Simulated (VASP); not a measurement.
Computed with SCAN meta-GGA, VASP's PBE PAW potentials (set 64) (plane waves; VASP 6.6.1).

VASP ran on this input.

POSCAR:
```
SrO
1
    0.0000000000     2.5800000000     2.5800000000
    2.5800000000     0.0000000000     2.5800000000
    2.5800000000     2.5800000000     0.0000000000
Sr O
1 1
Direct
  0.0000000000   0.0000000000   0.0000000000
  0.5000000000   0.5000000000   0.5000000000
```

**KPOINTS**
```
Regular mesh
0
G
 9 9 9
```

INCAR:
```
SYSTEM  =  SrO
PREC  =  Accurate; ENCUT  =  520; LREAL  =  .FALSE.
LASPH  =  .TRUE.
EDIFF  =  1E-7; NELM  =  100; ALGO  =  Normal
LMAXMIX  =  4; LMIXTAU  =  .TRUE.
ISMEAR  =  0; SIGMA  =  0.05
METAGGA  =  SCAN
ISIF  =  2
LWAVE  =  .FALSE.; LCHARG  =  .FALSE.
```

POTCAR, in this order: Sr_sv O (PBE.64 set). Program: vasp_std.

Output

**OUTCAR**
```
 ion  position               nearest neighbor table
   1  0.000  0.000  0.000-   2 2.58   2 2.58   2 2.58   2 2.58   2 2.58   2 2.58
   2  0.500  0.500  0.500-   1 2.58   1 2.58   1 2.58   1 2.58   1 2.58   1 2.58
  LATTYP: Found a face centered cubic cell.
 ALAT       =     5.1600000000
 Subroutine PRICEL returns:
 Original cell was already a primitive cell.
 Subroutine GETGRP returns: Found 48 space group operations
The static configuration has the point symmetry O_h .
The dynamic configuration has the point symmetry O_h .
 Subroutine INISYM returns: Found 48 space group operations
 Subroutine IBZKPT returns following result:
 Found     35 irreducible k-points:

 Following reciprocal coordinates:
            Coordinates               Weight
  0.000000  0.000000  0.000000      1.000000
  0.111111  0.000000  0.000000      8.000000
  0.222222  0.000000  0.000000      8.000000
  0.333333  0.000000  0.000000      8.000000
  0.444444  0.000000  0.000000      8.000000
  0.111111  0.111111  0.000000      6.000000
  0.222222  0.111111  0.000000     24.000000
  0.333333  0.111111  0.000000     24.000000
  0.444444  0.111111  0.000000     24.000000
 -0.444444  0.111111  0.000000     24.000000
 -0.333333  0.111111  0.000000     24.000000
 -0.222222  0.111111  0.000000     24.000000
 -0.111111  0.111111  0.000000     12.000000
  0.222222  0.222222  0.000000      6.000000
  0.333333  0.222222  0.000000     24.000000
  0.444444  0.222222  0.000000     24.000000
 -0.444444  0.222222  0.000000     24.000000
 -0.333333  0.222222  0.000000     24.000000
 -0.222222  0.222222  0.000000     12.000000
  0.333333  0.333333  0.000000      6.000000
  0.444444  0.333333  0.000000     24.000000
 -0.444444  0.333333  0.000000     24.000000
 -0.333333  0.333333  0.000000     12.000000
  0.444444  0.444444  0.000000      6.000000
 -0.444444  0.444444  0.000000     12.000000
  0.333333  0.222222  0.111111     24.000000
  0.444444  0.222222  0.111111     48.000000
 -0.444444  0.222222  0.111111     48.000000
  0.444444  0.333333  0.111111     24.000000
 -0.444444  0.333333  0.111111     48.000000
 -0.333333  0.333333  0.111111     48.000000
 -0.222222  0.333333  0.111111     24.000000
 -0.444444  0.444444  0.111111     24.000000
 -0.333333  0.444444  0.111111     24.000000
 -0.333333  0.444444  0.222222     24.000000
   k-points           NKPTS =     35   k-points in BZ     NKDIM =     35   number of bands    NBANDS=     12
   number of dos      NEDOS =    301   number of ions     NIONS =      2
   total plane-waves  NPLWV =  21952
   dimension x,y,z NGX =    28 NGY =   28 NGZ =   28
   dimension x,y,z NGXF=    56 NGYF=   56 NGZF=   56
   ions per type =               1   1
   PREC   = accura    normal or accurate (medium, high low for compatibility)
   ISTART =      0    job   : 0-new  1-cont  2-samecut
   ICHARG =      2    charge: 1-file 2-atom 10-const
   ISPIN  =      1    spin polarized calculation?
   LNONCOLLINEAR =      F non collinear calculations
   LSORBIT =      F    spin-orbit coupling
   INIWAV =      1    electr: 0-lowe 1-rand  2-diag
   ENCUT  =  520.0 eV  38.22 Ry    6.18 a.u.   6.78  6.78  6.78*2*pi/ulx,y,z
   NELM   =    100;   NELMIN=  2; NELMDL= -5     # of ELM steps
   EDIFF  = 0.1E-06   stopping-criterion for ELM
   LREAL  =      F    real-space projection
   NLSPLINE    = F    spline interpolate recip. space projectors
   LMAXMIX     =    4 max onsite mixed and CHGCAR
   VOSKOWN=      0    Vosko Wilk Nusair interpolation
   EDIFFG = 0.1E-05   stopping-criterion for IOM
   NSW    =      0    number of steps for IOM
   NBLOCK =      1;   KBLOCK =      1    inner block; outer block
   IBRION =     -1    ionic relax: 0-MD 1-quasi-New 2-CG
...
```

**OSZICAR**
```
       N       E                     dE             d eps       ncg     rms          rms(c)
DAV:   1     0.509906857684E+02    0.50991E+02   -0.88442E+03   840   0.133E+03
DAV:   2    -0.387408093347E+02   -0.89731E+02   -0.82674E+02  1192   0.256E+02
DAV:   3    -0.422607201226E+02   -0.35199E+01   -0.34891E+01  1132   0.497E+01
DAV:   4    -0.423701393824E+02   -0.10942E+00   -0.10931E+00  1152   0.732E+00
DAV:   5    -0.423721309613E+02   -0.19916E-02   -0.19915E-02  1112   0.719E-01    0.162E+01
DAV:   6    -0.342055787861E+02    0.81666E+01   -0.69438E+00   988   0.222E+01    0.156E+01
DAV:   7    -0.344918318442E+02   -0.28625E+00   -0.78814E-01   912   0.117E+01    0.945E+00
DAV:   8    -0.339380501566E+02    0.55378E+00   -0.19700E+00  1264   0.143E+01    0.281E+00
DAV:   9    -0.344998256399E+02   -0.56178E+00   -0.11770E+00  1524   0.117E+01    0.980E-01
DAV:  10    -0.345204500808E+02   -0.20624E-01   -0.92592E-02   976   0.370E+00    0.411E-01
DAV:  11    -0.344623176263E+02    0.58132E-01   -0.52099E-02   852   0.318E+00    0.628E-01
DAV:  12    -0.345234848026E+02   -0.61167E-01   -0.33444E-02   844   0.258E+00    0.165E-01
DAV:  13    -0.345215970529E+02    0.18877E-02   -0.37105E-03  1048   0.735E-01    0.795E-02
DAV:  14    -0.345230529010E+02   -0.14558E-02   -0.11471E-03   852   0.481E-01    0.882E-02
DAV:  15    -0.345227536420E+02    0.29926E-03   -0.37585E-04   916   0.233E-01    0.405E-02
DAV:  16    -0.345228216284E+02   -0.67986E-04   -0.92248E-05  1180   0.105E-01    0.160E-02
DAV:  17    -0.345228424561E+02   -0.20828E-04   -0.18926E-05   904   0.552E-02    0.127E-02
DAV:  18    -0.345228376221E+02    0.48340E-05   -0.23108E-06   996   0.192E-02    0.542E-03
DAV:  19    -0.345228394250E+02   -0.18029E-05   -0.87158E-07  1108   0.114E-02    0.256E-03
DAV:  20    -0.345228399465E+02   -0.52155E-06   -0.13974E-06   872   0.180E-02    0.664E-04
DAV:  21    -0.345228409636E+02   -0.10170E-05   -0.80526E-08   660   0.421E-03    0.518E-04
DAV:  22    -0.345228408611E+02    0.10249E-06   -0.16798E-08   456   0.154E-03    0.669E-04
DAV:  23    -0.345228409603E+02   -0.99206E-07   -0.58576E-09   444   0.935E-04
   1 F= -.34522841E+02 E0= -.34522841E+02  d E =-.848248E-22
```

### OUTCAR
```
------------------------ aborting loop because EDIFF is reached ----------------------------------------
  FORCE on cell =-STRESS in cart. coord.  units (eV):
  Direction    XX          YY          ZZ          XY          YZ          ZX
  --------------------------------------------------------------------------------------
  Total       -0.0091844     -0.0091844     -0.0091844     -0.0000000     -0.0000000     -0.0000000
  in kB       -0.4284237     -0.4284237     -0.4284237     -0.0000000     -0.0000000     -0.0000000
  external PRESSURE =      -0.4284237 kB  Pullay stress =       0.0000000 kB
  volume of cell :       34.35
      direct lattice vectors                 reciprocal lattice vectors
     0.000000000  2.580000000  2.580000000    -0.193798450  0.193798450  0.193798450
     2.580000000  0.000000000  2.580000000     0.193798450 -0.193798450  0.193798450
     2.580000000  2.580000000  0.000000000     0.193798450  0.193798450 -0.193798450
  FREE ENERGIE OF THE ION-ELECTRON SYSTEM (eV)
  ---------------------------------------------------
  free  energy   TOTEN  =       -34.5228409603 eV

  energy  without entropy=      -34.5228409603  energy(sigma->0) =      -34.52284096
```
(Selected blocks of OUTCAR.)

**OUTCAR**
```
 val. band max:        1.2708370001   @ k =   0.0000   0.0000   0.0000

 cond. band min:       5.0572937570   @ k =   0.4444   0.4444   0.0000


 Fermi energy:         1.5939372430

 k-point     1 :       0.0000    0.0000    0.0000
  band No.  band energies     occupation
      1     -32.3073      2.00000
      2     -14.8339      2.00000
      3     -13.2745      2.00000
      4     -13.2745      2.00000
      5     -13.2745      2.00000
      6       1.2708      2.00000
      7       1.2708      2.00000
      8       1.2708      2.00000
      9       5.7783      0.00000
     10       8.0215      0.00000
     11       8.0215      0.00000
     12       8.0215      0.00000

 k-point     2 :       0.1111    0.0000    0.0000
  band No.  band energies     occupation
      1     -32.2922      2.00000
      2     -15.0561      2.00000
      3     -13.2835      2.00000
      4     -13.2835      2.00000
      5     -13.0903      2.00000
      6       0.9241      2.00000
      7       1.1190      2.00000
      8       1.1191      2.00000
      9       6.3285      0.00000
     10       7.8795      0.00000
     11       8.2669      0.00000
     12       8.2669      0.00000

 k-point     3 :       0.2222    0.0000    0.0000
  band No.  band energies     occupation
      1     -32.2535      2.00000
      2     -15.4895      2.00000
      3     -13.3060      2.00000
      4     -13.3060      2.00000
      5     -12.7543      2.00000
      6       0.2224      2.00000
      7       0.7667      2.00000
      8       0.7667      2.00000
      9       7.5737      0.00000
     10       7.8006      0.00000
     11       8.9499      0.00000
     12       8.9499      0.00000

 k-point     4 :       0.3333    0.0000    0.0000
  band No.  band energies     occupation
      1     -32.2089      2.00000
      2     -15.8787      2.00000
      3     -13.3313      2.00000
      4     -13.3313      2.00000
      5     -12.4762      2.00000
      6      -0.4179      2.00000
...
```

The compound is SrO in the rock salt structure. The cell was not relaxed at this level.
